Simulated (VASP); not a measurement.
Calculation: PBE GGA, VASP's PBE PAW potentials (set 64) (plane waves; VASP 6.6.1).

VASP input:

### INCAR
```
# general
SYSTEM   =  TiPt3
PREC     =  Accurate
ENCUT    =  300   # plane-wave cut-off (eV)
LREAL    =  .FALSE.
LASPH    =  .TRUE.

# electronic loop
EDIFF    =  1E-6   # SCF stop (eV)
NELM     =  100   # most electronic steps
ALGO     =  Normal   # blocked Davidson
LMAXMIX  =  6   # l cut-off of mixed one-centre charges

# smearing
ISMEAR   =  0
SIGMA    =  0.272   # width (eV)

# functional
GGA      =  PE

# ions
ISIF     =  2

# output
LWAVE    =  .FALSE.
LCHARG   =  .FALSE.
```

### POSCAR
```
TiPt3
1
    3.8739040000     0.0000000000     0.0000000000
    0.0000000000     3.8739040000     0.0000000000
    0.0000000000     0.0000000000     3.8739040000
Ti Pt
1 3
Direct
  0.0000000000   0.0000000000   0.0000000000
  0.5000000000   0.5000000000   0.0000000000
  0.0000000000   0.5000000000   0.5000000000
  0.5000000000   0.0000000000   0.5000000000
```

**KPOINTS**
```
Automatic mesh
0
Gamma
7 7 7
0 0 0
```

POTCAR, in this order: Ti_sv Pt (PBE.64 set). Program: vasp_std.

The run wrote:

OSZICAR:
```
       N       E                     dE             d eps       ncg     rms          rms(c)
DAV:   1     0.290369550515E+03    0.29037E+03   -0.15101E+04  1000   0.124E+03
DAV:   2    -0.610766694382E+01   -0.29648E+03   -0.29021E+03  1103   0.359E+02
DAV:   3    -0.317074898259E+02   -0.25600E+02   -0.24845E+02  1388   0.932E+01
DAV:   4    -0.323708956794E+02   -0.66341E+00   -0.66169E+00  1206   0.162E+01
DAV:   5    -0.323915239740E+02   -0.20628E-01   -0.20617E-01  1407   0.277E+00    0.236E+01
DAV:   6    -0.307375459759E+02    0.16540E+01   -0.19360E+01  1410   0.318E+01    0.138E+01
DAV:   7    -0.303417658552E+02    0.39578E+00   -0.25471E+01  1440   0.315E+01    0.111E+01
DAV:   8    -0.295555339834E+02    0.78623E+00   -0.16118E+00  1408   0.101E+01    0.456E+00
DAV:   9    -0.294818545707E+02    0.73679E-01   -0.17942E+00  1466   0.739E+00    0.246E+00
DAV:  10    -0.294246674286E+02    0.57187E-01   -0.39712E-01  1388   0.431E+00    0.226E-01
DAV:  11    -0.294267231884E+02   -0.20558E-02   -0.14208E-02  1406   0.869E-01    0.436E-01
DAV:  12    -0.294249679050E+02    0.17553E-02   -0.91480E-03  1513   0.591E-01    0.224E-02
DAV:  13    -0.294249779426E+02   -0.10038E-04   -0.12425E-04  1112   0.760E-02    0.142E-02
DAV:  14    -0.294249771821E+02    0.76054E-06   -0.26019E-05  1467   0.350E-02    0.107E-02
DAV:  15    -0.294249765315E+02    0.65056E-06   -0.24687E-06   919   0.137E-02
   1 F= -.29424977E+02 E0= -.29392326E+02  d E =-.653008E-01
```

**OUTCAR**
```
------------------------ aborting loop because EDIFF is reached ----------------------------------------
  FORCE on cell =-STRESS in cart. coord.  units (eV):
  Direction    XX          YY          ZZ          XY          YZ          ZX
  --------------------------------------------------------------------------------------
  Total        5.2696269      5.2696269      5.2696269     -0.0000000      0.0000000     -0.0000000
  in kB      145.2258363    145.2258363    145.2258363     -0.0000000      0.0000000     -0.0000000
  external PRESSURE =     145.2258363 kB  Pullay stress =       0.0000000 kB
  volume of cell :       58.14
      direct lattice vectors                 reciprocal lattice vectors
     3.873904000  0.000000000  0.000000000     0.258137527  0.000000000  0.000000000
     0.000000000  3.873904000  0.000000000     0.000000000  0.258137527  0.000000000
     0.000000000  0.000000000  3.873904000     0.000000000  0.000000000  0.258137527
 POSITION                                       TOTAL-FORCE (eV/Angst)
 -----------------------------------------------------------------------------------
      0.00000      0.00000      0.00000         0.000000      0.000000      0.000000
      1.93695      1.93695      0.00000         0.000000      0.000000      0.000000
      0.00000      1.93695      1.93695         0.000000      0.000000      0.000000
      1.93695      0.00000      1.93695         0.000000      0.000000      0.000000
 -----------------------------------------------------------------------------------
    total drift:                                0.000000     -0.000000     -0.000000
  FREE ENERGIE OF THE ION-ELECTRON SYSTEM (eV)
  ---------------------------------------------------
  free  energy   TOTEN  =       -29.4249765315 eV

  energy  without entropy=      -29.3596757571  energy(sigma->0) =      -29.39232614
```
(Selected blocks of OUTCAR.)

At this cut-off the stress carries a Pulay error, which pulls relaxed volumes low.

The structure comes from a computed database's TiPt3 entry; how it stands against other phases isn't given here. The cell was scaled from that entry's and not relaxed at this level; it is compressed, hence the large positive pressure.
